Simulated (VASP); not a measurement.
A 70-atom supercell of AlN (wurtzite) holds Al vacancy with a neighbouring N vacancy in charge state -2. It is relaxed twice, with the total moment held at 0 and at 2 μB. Calculation: PBE GGA, VASP's PBE PAW potentials (set 64) (plane waves; VASP 6.6.1). Numerical set-up: PREC = Normal, LREAL = Auto, ISYM = 0, NELECT = 282.0, EDIFF = 1E-5, 400 eV cut-off, 1×1×1 Γ-centred mesh, Gaussian smearing of 0.050 eV, potentials Al N.

The cell is charged, with a uniform compensating background. The supercell is sampled at Γ alone, which is coarse: total energies, pressure and levels can be off, energies of defects by several tenths of an eV.

Q: Which spin state lies lower, and by how much?

A: The state with 0 μB lies lower, by 2.68 eV.

The cell is a supercell with a defect, built from AlN (wurtzite).
